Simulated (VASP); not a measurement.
Computed with PBE GGA, VASP's PBE PAW potentials (set 64) (plane waves; VASP).

VASP ran on this input.

File KPOINTS:
```
Automatic
0
gamma
  1 1 1
0 0 0
```

POSCAR:
```
Cd31ClTe31
1.0
 13.2498873591   0.0000000000   0.0000000000
  0.0000000000  13.2498873591   0.0000000000
  0.0000000000   0.0000000000  13.2498873591
Cd Te Cl
31 31 1
Cartesian
  6.6249436796   0.0000000000   0.0000000000
  9.9374155193   3.3124718398   0.0000000000
  9.9374155193   0.0000000000   3.3124718398
  0.0000000000   0.0000000000   0.0000000000
  3.3124718398   3.3124718398   0.0000000000
  6.6249436796   6.6249436796   0.0000000000
  9.9374155193   9.9374155193   0.0000000000
  3.3124718398   0.0000000000   3.3124718398
  9.9374155193   6.6249436796   3.3124718398
  6.6249436796   0.0000000000   6.6249436796
  9.9374155193   3.3124718398   6.6249436796
  9.9374155193   0.0000000000   9.9374155193
  0.0000000000   6.6249436796   0.0000000000
  3.3124718398   9.9374155193   0.0000000000
  0.0000000000   3.3124718398   3.3124718398
  3.3124718398   6.6249436796   3.3124718398
  6.6249436796   9.9374155193   3.3124718398
  0.0000000000   0.0000000000   6.6249436796
  3.3124718398   3.3124718398   6.6249436796
  6.6249436796   6.6249436796   6.6249436796
  9.9374155193   9.9374155193   6.6249436796
  3.3124718398   0.0000000000   9.9374155193
  6.6249436796   3.3124718398   9.9374155193
  9.9374155193   6.6249436796   9.9374155193
  0.0000000000   9.9374155193   3.3124718398
  0.0000000000   6.6249436796   6.6249436796
  3.3124718398   9.9374155193   6.6249436796
  0.0000000000   3.3124718398   9.9374155193
  3.3124718398   6.6249436796   9.9374155193
  6.6249436796   9.9374155193   9.9374155193
  0.0000000000   9.9374155193   9.9374155193
  8.2370044750   1.6855711705   1.6722152840
 11.5936514392   4.9687077597   1.6562359199
 11.5936514392   1.6562359199   4.9687077597
  1.6562359199   1.6562359199   1.6562359199
  4.9232341462   4.9909940702   1.6350096003
  8.2811795994   8.2811795994   1.6562359199
 11.5936514392  11.5936514392   1.6562359199
  4.9936042980   1.6958795829   4.9312900778
 11.5936514392   8.2811795994   4.9687077597
  8.2811795994   1.6562359199   8.2811795994
 11.5936514392   4.9687077597   8.2811795994
 11.5936514392   1.6562359199  11.5936514392
  1.6562359199   8.2811795994   1.6562359199
  4.9687077597  11.5936514392   1.6562359199
  1.6562359199   4.9687077597   4.9687077597
  4.9687077597   8.2811795994   4.9687077597
  8.2811795994  11.5936514392   4.9687077597
  1.6562359199   1.6562359199   8.2811795994
  4.9687077597   4.9687077597   8.2811795994
  8.2811795994   8.2811795994   8.2811795994
 11.5936514392  11.5936514392   8.2811795994
  4.9687077597   1.6562359199  11.5936514392
  8.2811795994   4.9687077597  11.5936514392
 11.5936514392   8.2811795994  11.5936514392
  1.6562359199  11.5936514392   4.9687077597
  1.6562359199   8.2811795994   8.2811795994
  4.9687077597  11.5936514392   8.2811795994
  1.6562359199   4.9687077597  11.5936514392
  4.9687077597   8.2811795994  11.5936514392
  8.2811795994  11.5936514392  11.5936514392
  1.6562359199  11.5936514392  11.5936514392
  8.3094946087   5.0032634659   5.0023757234
```

**INCAR**
```
SYSTEM  =  Cd31ClTe31
PREC  =  Normal; ENCUT  =  400; LREAL  =  Auto
LASPH  =  .True.; ISYM  =  0
EDIFF  =  1E-5; NELM  =  100; NELMIN  =  4
ALGO  =  Fast; LMAXMIX  =  4
ISMEAR  =  0; SIGMA  =  0.05
GGA  =  PE
ISPIN  =  2; MAGMOM  =  63*0.0476; NUPDOWN  =  3
IBRION  =  2; NSW  =  70; ISIF  =  2
EDIFFG  =  -0.03
LWAVE  =  .True.; LCHARG  =  .False.; LORBIT  =  10
```

POTCAR, in this order: Cd Te Cl (PBE.64 set). Program: vasp_gam.

The run wrote:

**OSZICAR**
```
...
RMM:   2    -0.148420395842E+03   -0.44753E-01   -0.52411E-01  1360   0.959E-01    0.304E-01
RMM:   3    -0.148430788335E+03   -0.10392E-01   -0.10822E-01  1411   0.408E-01    0.550E-01
RMM:   4    -0.148430819524E+03   -0.31189E-04   -0.11312E-02  1455   0.150E-01    0.440E-01
RMM:   5    -0.148429692127E+03    0.11274E-02   -0.21510E-03  1370   0.573E-02    0.263E-01
RMM:   6    -0.148429655693E+03    0.36434E-04   -0.41506E-03  1410   0.525E-02    0.912E-02
RMM:   7    -0.148429657059E+03   -0.13655E-05   -0.13656E-04  1182   0.183E-02    0.785E-02
RMM:   8    -0.148429525147E+03    0.13191E-03   -0.75705E-04  1116   0.169E-02    0.331E-02
RMM:   9    -0.148429526970E+03   -0.18238E-05   -0.16250E-05   846   0.612E-03
  10 F= -.14842953E+03 E0= -.14841684E+03  d E =-.446753E-01  mag=     3.0000
       N       E                     dE             d eps       ncg     rms          rms(c)
DAV:   1    -0.148200200674E+03    0.22932E+00   -0.11450E+02  1384   0.166E+01    0.310E+00
RMM:   2    -0.148384153940E+03   -0.18395E+00   -0.21643E+00  1361   0.194E+00    0.665E-01
RMM:   3    -0.148427734789E+03   -0.43581E-01   -0.44886E-01  1418   0.815E-01    0.117E+00
RMM:   4    -0.148426434468E+03    0.13003E-02   -0.38391E-02  1456   0.286E-01    0.922E-01
RMM:   5    -0.148422549855E+03    0.38846E-02   -0.81465E-03  1375   0.113E-01    0.598E-01
RMM:   6    -0.148421706771E+03    0.84308E-03   -0.12054E-02  1403   0.926E-02    0.225E-01
RMM:   7    -0.148422063875E+03   -0.35710E-03   -0.11001E-03  1390   0.437E-02    0.140E-01
RMM:   8    -0.148421646470E+03    0.41741E-03   -0.13632E-03  1395   0.264E-02    0.744E-02
RMM:   9    -0.148421643639E+03    0.28310E-05   -0.15055E-04  1059   0.135E-02    0.505E-02
RMM:  10    -0.148421644924E+03   -0.12852E-05   -0.13656E-05   840   0.508E-03
  11 F= -.14842164E+03 E0= -.14840796E+03  d E =-.367932E-01  mag=     3.0000
       N       E                     dE             d eps       ncg     rms          rms(c)
DAV:   1    -0.148343523927E+03    0.78120E-01   -0.48067E+01  1376   0.107E+01    0.191E+00
RMM:   2    -0.148418426429E+03   -0.74903E-01   -0.88861E-01  1360   0.124E+00    0.419E-01
RMM:   3    -0.148436111662E+03   -0.17685E-01   -0.18223E-01  1417   0.525E-01    0.702E-01
RMM:   4    -0.148435758902E+03    0.35276E-03   -0.16259E-02  1457   0.185E-01    0.575E-01
RMM:   5    -0.148433814448E+03    0.19445E-02   -0.46850E-03  1370   0.756E-02    0.324E-01
RMM:   6    -0.148433969782E+03   -0.15533E-03   -0.60287E-03  1410   0.653E-02    0.121E-01
RMM:   7    -0.148433880449E+03    0.89333E-04   -0.20300E-04  1217   0.211E-02    0.947E-02
RMM:   8    -0.148433712420E+03    0.16803E-03   -0.12995E-03  1254   0.210E-02    0.357E-02
RMM:   9    -0.148433709034E+03    0.33850E-05   -0.27138E-05   867   0.659E-03
  12 F= -.14843371E+03 E0= -.14842058E+03  d E =-.488573E-01  mag=     3.0000
       N       E                     dE             d eps       ncg     rms          rms(c)
DAV:   1    -0.148424519947E+03    0.91925E-02   -0.30616E+01  1368   0.869E+00    0.983E-01
RMM:   2    -0.148446923495E+03   -0.22404E-01   -0.26684E-01  1360   0.857E-01    0.272E-01
RMM:   3    -0.148451133937E+03   -0.42104E-02   -0.45101E-02  1387   0.342E-01    0.333E-01
RMM:   4    -0.148451214891E+03   -0.80954E-04   -0.57815E-03  1408   0.128E-01    0.274E-01
RMM:   5    -0.148450853402E+03    0.36149E-03   -0.16237E-03  1364   0.587E-02    0.118E-01
RMM:   6    -0.148450920451E+03   -0.67049E-04   -0.78935E-04  1379   0.355E-02    0.586E-02
RMM:   7    -0.148450896965E+03    0.23486E-04   -0.81707E-05  1050   0.127E-02    0.435E-02
RMM:   8    -0.148450874640E+03    0.22325E-04   -0.27009E-04  1211   0.149E-02    0.172E-02
RMM:   9    -0.148450872085E+03    0.25549E-05   -0.12941E-05   822   0.530E-03
  13 F= -.14845087E+03 E0= -.14843767E+03  d E =-.171631E-01  mag=     3.0000
       N       E                     dE             d eps       ncg     rms          rms(c)
DAV:   1    -0.148436465155E+03    0.14409E-01   -0.21980E+01  1408   0.735E+00    0.832E-01
RMM:   2    -0.148452487918E+03   -0.16023E-01   -0.19109E-01  1360   0.724E-01    0.229E-01
RMM:   3    -0.148455505911E+03   -0.30180E-02   -0.32281E-02  1388   0.290E-01    0.281E-01
RMM:   4    -0.148455549525E+03   -0.43614E-04   -0.41027E-03  1404   0.108E-01    0.230E-01
RMM:   5    -0.148455298052E+03    0.25147E-03   -0.11719E-03  1364   0.498E-02    0.980E-02
RMM:   6    -0.148455348265E+03   -0.50213E-04   -0.55563E-04  1379   0.299E-02    0.500E-02
RMM:   7    -0.148455329487E+03    0.18779E-04   -0.60262E-05  1018   0.107E-02    0.363E-02
RMM:   8    -0.148455315697E+03    0.13789E-04   -0.18806E-04  1095   0.124E-02    0.147E-02
RMM:   9    -0.148455313690E+03    0.20069E-05   -0.90296E-06   807   0.447E-03
  14 F= -.14845531E+03 E0= -.14844209E+03  d E =-.216047E-01  mag=     3.0000
       N       E                     dE             d eps       ncg     rms          rms(c)
DAV:   1    -0.148453768514E+03    0.15472E-02   -0.10678E+01  1392   0.520E+00    0.599E-01
RMM:   2    -0.148460623523E+03   -0.68550E-02   -0.79704E-02  1360   0.499E-01    0.147E-01
RMM:   3    -0.148461687407E+03   -0.10639E-02   -0.11302E-02  1360   0.194E-01    0.142E-01
RMM:   4    -0.148461755545E+03   -0.68138E-04   -0.17165E-03  1370   0.754E-02    0.115E-01
RMM:   5    -0.148461738899E+03    0.16646E-04   -0.44180E-04  1362   0.366E-02    0.437E-02
RMM:   6    -0.148461753368E+03   -0.14469E-04   -0.11182E-04  1183   0.165E-02    0.189E-02
RMM:   7    -0.148461750279E+03    0.30891E-05   -0.19639E-05   857   0.679E-03
  15 F= -.14846175E+03 E0= -.14844835E+03  d E =-.643659E-02  mag=     3.0000
       N       E                     dE             d eps       ncg     rms          rms(c)
DAV:   1    -0.148461501436E+03    0.25193E-03   -0.16563E+00  1440   0.205E+00    0.234E-01
RMM:   2    -0.148462574340E+03   -0.10729E-02   -0.12424E-02  1360   0.196E-01    0.578E-02
RMM:   3    -0.148462740136E+03   -0.16580E-03   -0.17626E-03  1360   0.764E-02    0.579E-02
RMM:   4    -0.148462750067E+03   -0.99308E-05   -0.26796E-04  1370   0.298E-02    0.467E-02
RMM:   5    -0.148462747097E+03    0.29706E-05   -0.69988E-05  1103   0.146E-02
  16 F= -.14846275E+03 E0= -.14844927E+03  d E =-.743341E-02  mag=     3.0000
       N       E                     dE             d eps       ncg     rms          rms(c)
DAV:   1    -0.148462672320E+03    0.77747E-04   -0.33982E-01  1424   0.928E-01    0.107E-01
RMM:   2    -0.148462888035E+03   -0.21571E-03   -0.26017E-03  1360   0.897E-02    0.284E-02
RMM:   3    -0.148462924831E+03   -0.36796E-04   -0.38378E-04  1360   0.355E-02    0.273E-02
RMM:   4    -0.148462927580E+03   -0.27494E-05   -0.59068E-05  1127   0.140E-02
  17 F= -.14846293E+03 E0= -.14844943E+03  d E =-.761389E-02  mag=     3.0000
       N       E                     dE             d eps       ncg     rms          rms(c)
DAV:   1    -0.148460990242E+03    0.19346E-02   -0.79114E+00  1392   0.449E+00    0.470E-01
RMM:   2    -0.148466047519E+03   -0.50573E-02   -0.56870E-02  1360   0.423E-01    0.120E-01
RMM:   3    -0.148466792316E+03   -0.74480E-03   -0.78397E-03  1360   0.162E-01    0.119E-01
RMM:   4    -0.148466835211E+03   -0.42895E-04   -0.11592E-03  1367   0.620E-02    0.949E-02
RMM:   5    -0.148466828287E+03    0.69246E-05   -0.31437E-04  1365   0.305E-02    0.352E-02
RMM:   6    -0.148466838123E+03   -0.98359E-05   -0.69940E-05  1086   0.131E-02
  18 F= -.14846684E+03 E0= -.14845328E+03  d E =-.391054E-02  mag=     3.0000
       N       E                     dE             d eps       ncg     rms          rms(c)
DAV:   1    -0.148466739499E+03    0.88788E-04   -0.63233E-01  1440   0.127E+00    0.132E-01
RMM:   2    -0.148467149045E+03   -0.40955E-03   -0.46400E-03  1360   0.120E-01    0.359E-02
RMM:   3    -0.148467210675E+03   -0.61630E-04   -0.64261E-04  1360   0.461E-02    0.367E-02
RMM:   4    -0.148467214244E+03   -0.35693E-05   -0.94963E-05  1327   0.177E-02
  19 F= -.14846721E+03 E0= -.14845366E+03  d E =-.428666E-02  mag=     3.0000
```

### OUTCAR
```
------------------------ aborting loop because EDIFF is reached ----------------------------------------
  FORCE on cell =-STRESS in cart. coord.  units (eV):
  Direction    XX          YY          ZZ          XY          YZ          ZX
  --------------------------------------------------------------------------------------
  Total       -4.9417210     -4.9245138     -4.9206699      1.6168616      1.6825276      1.5885524
  in kB       -3.4037076     -3.3918558     -3.3892083      1.1136453      1.1588740      1.0941468
  external PRESSURE =      -3.3949239 kB  Pullay stress =       0.0000000 kB
  volume of cell :     2326.14
      direct lattice vectors                 reciprocal lattice vectors
    13.249887359  0.000000000  0.000000000     0.075472340  0.000000000  0.000000000
     0.000000000 13.249887359  0.000000000     0.000000000  0.075472340  0.000000000
     0.000000000  0.000000000 13.249887359     0.000000000  0.000000000  0.075472340
  FREE ENERGIE OF THE ION-ELECTRON SYSTEM (eV)
  ---------------------------------------------------
  free  energy   TOTEN  =      -148.4672142444 eV

  energy  without entropy=     -148.4400968205  energy(sigma->0) =     -148.45365553

 total charge

# of ion       s       p       d       tot
------------------------------------------
    1        0.463   0.279   9.527  10.268
    2        0.464   0.278   9.527  10.268
    3        0.464   0.278   9.527  10.268
    4        0.461   0.278   9.528  10.268
    5        0.463   0.279   9.527  10.269
    6        0.464   0.279   9.527  10.269
    7        0.462   0.276   9.528  10.267
    8        0.463   0.278   9.527  10.268
    9        0.455   0.246   9.541  10.242
   10        0.464   0.279   9.527  10.269
   11        0.455   0.246   9.541  10.242
   12        0.462   0.277   9.528  10.267
   13        0.462   0.277   9.528  10.267
   14        0.461   0.279   9.528  10.268
   15        0.462   0.281   9.528  10.271
   16        0.464   0.278   9.527  10.269
   17        0.462   0.283   9.528  10.273
   18        0.462   0.277   9.528  10.267
   19        0.464   0.278   9.527  10.269
   20        0.455   0.246   9.541  10.242
   21        0.462   0.282   9.528  10.272
   22        0.461   0.278   9.528  10.268
   23        0.462   0.282   9.528  10.272
   24        0.462   0.282   9.528  10.272
   25        0.462   0.278   9.528  10.268
   26        0.462   0.282   9.528  10.273
   27        0.462   0.277   9.528  10.267
   28        0.462   0.278   9.528  10.268
   29        0.462   0.277   9.528  10.267
   30        0.462   0.277   9.528  10.267
   31        0.462   0.278   9.528  10.269
   32        1.373   1.984   0.016   3.373
   33        1.357   2.026   0.016   3.399
   34        1.357   2.026   0.016   3.399
   35        1.356   2.028   0.016   3.400
   36        1.372   1.986   0.016   3.374
   37        1.356   2.027   0.016   3.400
   38        1.356   2.025   0.016   3.398
   39        1.373   1.985   0.016   3.374
   40        1.356   2.030   0.017   3.403
   41        1.356   2.027   0.016   3.400
   42        1.356   2.031   0.017   3.403
   43        1.356   2.025   0.016   3.397
   44        1.356   2.025   0.016   3.398
   45        1.355   2.029   0.016   3.401
   46        1.355   2.028   0.016   3.400
   47        1.356   2.028   0.016   3.400
   48        1.355   2.028   0.016   3.400
   49        1.356   2.025   0.016   3.397
   50        1.356   2.027   0.016   3.400
   51        1.356   2.031   0.017   3.403
   52        1.356   2.030   0.017   3.402
   53        1.355   2.029   0.016   3.401
   54        1.355   2.029   0.016   3.400
   55        1.356   2.029   0.017   3.402
   56        1.357   2.024   0.017   3.397
   57        1.356   2.029   0.016   3.401
   58        1.356   2.024   0.016   3.397
   59        1.357   2.024   0.017   3.398
   60        1.356   2.024   0.016   3.397
   61        1.357   2.024   0.017   3.397
   62        1.356   2.030   0.017   3.402
   63        1.600   3.488   0.000   5.088
--------------------------------------------------
tot         58.002  74.749 295.904 428.655

 magnetization (x)

# of ion       s       p       d       tot
------------------------------------------
    1        0.007   0.000   0.005   0.012
    2        0.006   0.003   0.005   0.014
    3        0.006   0.003   0.005   0.014
    4        0.009   0.000   0.003   0.012
    5        0.007   0.000   0.005   0.012
    6        0.006   0.003   0.005   0.014
    7        0.011   0.001   0.003   0.014
    8        0.007   0.000   0.005   0.012
    9        0.014   0.001   0.001   0.016
   10        0.006   0.003   0.005   0.014
   11        0.014   0.001   0.001   0.016
   12        0.011   0.001   0.003   0.014
   13        0.011   0.001   0.003   0.014
   14        0.009   0.000   0.003   0.012
   15        0.010   0.001   0.003   0.014
   16        0.006   0.003   0.005   0.014
   17        0.010   0.001   0.003   0.014
   18        0.011   0.001   0.003   0.014
...
```
(Selected blocks of OUTCAR.)

File CONTCAR:
```
Cd31ClTe31
   1.00000000000000
    13.2498873591000006    0.0000000000000000    0.0000000000000000
     0.0000000000000000   13.2498873591000006    0.0000000000000000
     0.0000000000000000    0.0000000000000000   13.2498873591000006
  Cd              Te              Cl
    31    31     1
Direct
     0.5056233193830764    0.0041126628312440    0.0041993068539040
     0.7421232127420133    0.2421951084524115    0.0032140417805444
     0.7421204444812136    0.0033766934767413    0.2421643687331483
     0.0002558543538715    0.0012025371959647    0.0012186487752203
     0.2538897228815032    0.2553364000862787    0.0032380058376505
     0.4923163803067114    0.4934494701746405    0.0034622547902091
     0.7477021610239974    0.7481242675995715    0.0019596227072933
     0.2553503030558858    0.0038457153812051    0.2556248192477688
     0.7517386189563524    0.5015592546269976    0.2492692265950348
     0.4920681749940205    0.0040634533614779    0.4924964249773448
     0.7514627684760561    0.2491606404090408    0.5015482257726127
     0.7476476946501933    0.0020602341220896    0.7479733470317115
     0.9979109144222796    0.4978144402780291    0.0015474130108558
     0.2501264414439561    0.7499363840263269    0.0006198787102111
     0.0012603829542736    0.2496476454249856    0.2496694847307091
     0.2534528161294640    0.4933265191526781    0.2422593561689764
     0.4993783729052865    0.7509533973814119    0.2497945851949251
     0.9980243135379814    0.0015250009102572    0.4977871551605761
     0.2539844423598262    0.2422845059372654    0.4924460586273746
     0.4991759407259917    0.5017230996944589    0.5017996172153290
     0.7495375234389221    0.7522758917380227    0.4994709390830420
     0.2502190176716804    0.0009763451511976    0.7499191469452799
     0.4993665251727691    0.2495078485662236    0.7514381669064701
     0.7493972084328406    0.4994321743315768    0.7519119129750315
     0.9993945906548951    0.7500539514606784    0.2504362005945702
     0.0025791694493765    0.4995843542535430    0.4995607123298353
     0.2515391213579403    0.7483148743342196    0.4973891203986525
     0.9992879714614058    0.2503182334822416    0.7494057129573141
     0.2516192150543953    0.4971462784607551    0.7483213499721653
     0.5003263820449420    0.7500760958304438    0.7495272281340868
     0.0000844233557182    0.7505415251246248    0.7502274146035547
     0.6123058221185627    0.1347469201889037    0.1345321286452426
     0.8707078485201550    0.3713859510465804    0.1252934640154414
     0.8706073856725776    0.1252795261284202    0.3713082571784821
     0.1265940107505266    0.1247435075299486    0.1251914785651010
     0.3835035989945269    0.3636482670939686    0.1334916149260441
     0.6215578762149664    0.6210086029013908    0.1257632860029217
     0.8733600488356074    0.8750870684605431    0.1247706085676921
     0.3850221481288175    0.1350240843079530    0.3625293008336170
     0.8749922445327767    0.6249194855199154    0.3766638648388329
     0.6212672945534908    0.1258119696232010    0.6210434248611635
     0.8748650217326572    0.3766339097271800    0.6244759916762992
     0.8734088049424616    0.1248632107872985    0.8749005391329366
     0.1242561692112570    0.6235044151862047    0.1248350015964252
     0.3748504643217324    0.8757052799533918    0.1244511311250714
     0.1264632525240824    0.3743068034152411    0.3743610822401485
     0.3755563247602982    0.6210590799914790    0.3715914212875037
     0.6238892415548530    0.8763249049965223    0.3744559207717550
     0.1247259609995511    0.1251413165810513    0.6229749117714000
     0.3755742257156584    0.3713835992593873    0.6210553928481489
     0.6263166390279176    0.6250275511770903    0.6248085931807018
     0.8746825611933363    0.8758741148532980    0.6247117883665269
     0.3746291387203468    0.1246168163984181    0.8762089370432967
     0.6240553169027859    0.3746552304356852    0.8762660333958698
     0.8745951464251525    0.6248224683663444    0.8754563947819242
     0.1252168139179049    0.8753655166444655    0.3745709699535313
     0.1258855109551500    0.6248236799157071    0.6249661817049427
     0.3746764767119362    0.8751702360827915    0.6231582242862571
     0.1245063956878862    0.3747074879783675    0.8747875744925169
     0.3746577204246473    0.6236442407070121    0.8747210627365195
     0.6248262100487819    0.8751857537437990    0.8750339049250766
     0.1249273053590988    0.8752141185581962    0.8750782290165643
     0.6458035926616590    0.3958858791836463    0.3959645384106529
```

The supercell is sampled at Γ alone, which is coarse: total energies, pressure and levels can be off, energies of defects by several tenths of an eV.

The cell is a supercell with a defect, built from CdTe (zinc blende): Cl_Te-vac_Cd, neutral. NUPDOWN = 3 holds it in a high-spin excited state, not the ground state: the highest filled spin-up level (2.23 eV) lies above the lowest empty spin-down level (1.68 eV). The energy and relaxed geometry belong to that state.
